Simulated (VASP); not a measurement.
Level of theory: optB88-vdW, VASP's PBE PAW potentials (set 64) (plane waves; VASP).

VASP ran on this input.

### POSCAR
```
NbN
1.0
  0.0000000000   2.2120389338   2.2120389338
  2.2120389338   0.0000000000   2.2120389338
  2.2120389338   2.2120389338   0.0000000000
Nb N
1 1
Direct
  0.0000000000   0.0000000000   0.0000000000
  0.5000000000   0.5000000000   0.5000000000
```

**KPOINTS**
```
Automatic mesh
0
Gamma
16 16 16
0 0 0
```

**INCAR**
```
AGGAC  =  0.0
ALGO  =  Normal
EDIFF  =  1E-7
ENCUT  =  520
GGA  =  BO
ISIF  =  2
ISMEAR  =  -5
LASPH  =  .TRUE.
LCHARG  =  .TRUE.
LMAXMIX  =  4
LORBIT  =  11
LREAL  =  .FALSE.
LUSE_VDW  =  .TRUE.
LWAVE  =  .FALSE.
NEDOS  =  601
NELM  =  100
PARAM1  =  0.1833333333
PARAM2  =  0.22
PREC  =  Accurate
SYSTEM  =  NbN
```

POTCAR, in this order: Nb_sv N (PBE.64 set). Program: vasp_std.

Output

**OUTCAR**
```
 ion  position               nearest neighbor table
   1  0.000  0.000  0.000-   2 2.21   2 2.21   2 2.21   2 2.21   2 2.21   2 2.21
   2  0.500  0.500  0.500-   1 2.21   1 2.21   1 2.21   1 2.21   1 2.21   1 2.21
  LATTYP: Found a face centered cubic cell.
 ALAT       =     4.4240778676
 Subroutine PRICEL returns:
 Original cell was already a primitive cell.
 Subroutine GETGRP returns: Found 48 space group operations
The static configuration has the point symmetry O_h .
The dynamic configuration has the point symmetry O_h .
 Subroutine INISYM returns: Found 48 space group operations
 Subroutine IBZKPT returns following result:
 Found    145 irreducible k-points:

 Following reciprocal coordinates:
            Coordinates               Weight
  0.000000  0.000000  0.000000      1.000000
  0.062500  0.000000  0.000000      8.000000
  0.125000  0.000000  0.000000      8.000000
  0.187500  0.000000  0.000000      8.000000
  0.250000  0.000000  0.000000      8.000000
  0.312500  0.000000  0.000000      8.000000
  0.375000  0.000000  0.000000      8.000000
  0.437500  0.000000  0.000000      8.000000
  0.500000  0.000000  0.000000      4.000000
...
```

**OSZICAR**
```
       N       E                     dE             d eps       ncg     rms          rms(c)
DAV:   1     0.173550024516E+03    0.17355E+03   -0.10448E+04  3778   0.145E+03
DAV:   2    -0.973721921888E+01   -0.18329E+03   -0.17763E+03  4468   0.499E+02
DAV:   3    -0.194818423385E+02   -0.97446E+01   -0.95052E+01  5229   0.991E+01
DAV:   4    -0.200888680265E+02   -0.60703E+00   -0.60340E+00  5791   0.245E+01
DAV:   5    -0.201081565500E+02   -0.19289E-01   -0.19218E-01  5495   0.339E+00    0.129E+01
DAV:   6    -0.165796784353E+02    0.35285E+01   -0.17650E+01  6020   0.394E+01    0.469E+00
DAV:   7    -0.164002560109E+02    0.17942E+00   -0.10522E+00  5693   0.114E+01    0.270E+00
DAV:   8    -0.163922541714E+02    0.80018E-02   -0.19663E-01  5258   0.495E+00    0.109E+00
DAV:   9    -0.163862408160E+02    0.60134E-02   -0.36377E-02  5243   0.212E+00    0.412E-01
DAV:  10    -0.163867098445E+02   -0.46903E-03   -0.20439E-03  5811   0.559E-01    0.192E-01
DAV:  11    -0.163865662482E+02    0.14360E-03   -0.93434E-04  4665   0.315E-01    0.444E-02
DAV:  12    -0.163865631899E+02    0.30583E-05   -0.53472E-05  4875   0.891E-02    0.654E-03
DAV:  13    -0.163865629008E+02    0.28912E-06   -0.21082E-06  5857   0.203E-02    0.344E-03
DAV:  14    -0.163865629614E+02   -0.60639E-07   -0.32458E-07  4371   0.704E-03
   1 F= -.16386563E+02 E0= -.16386563E+02  d E =0.000000E+00
```

### OUTCAR
```
------------------------ aborting loop because EDIFF is reached ----------------------------------------
  FORCE on cell =-STRESS in cart. coord.  units (eV):
  Direction    XX          YY          ZZ          XY          YZ          ZX
  --------------------------------------------------------------------------------------
  Total        0.0091996      0.0091996      0.0091996     -0.0000000      0.0000000      0.0000000
  in kB        0.6808834      0.6808834      0.6808834     -0.0000000      0.0000000      0.0000000
  external PRESSURE =       0.6808834 kB  Pullay stress =       0.0000000 kB
  volume of cell :       21.65
      direct lattice vectors                 reciprocal lattice vectors
     0.000000000  2.212038934  2.212038934    -0.226035805  0.226035805  0.226035805
     2.212038934  0.000000000  2.212038934     0.226035805 -0.226035805  0.226035805
     2.212038934  2.212038934  0.000000000     0.226035805  0.226035805 -0.226035805
  FREE ENERGIE OF THE ION-ELECTRON SYSTEM (eV)
  ---------------------------------------------------
  free  energy   TOTEN  =       -16.3865629614 eV

  energy  without entropy=      -16.3865629614  energy(sigma->0) =      -16.38656296

 total charge

# of ion       s       p       d       tot
------------------------------------------
    1        2.145   6.047   2.440  10.632
    2        1.237   2.526   0.000   3.762
--------------------------------------------------
tot          3.382   8.572   2.440  14.394
```
(Selected blocks of OUTCAR.)

For a metal the tetrahedron method with Blöchl corrections gives inexact stress and forces.

The compound is NbN in the rock salt structure, the cubic δ form, which competes with hexagonal ones. It was relaxed first. VASP warned that the highest band is occupied, so more bands are needed.
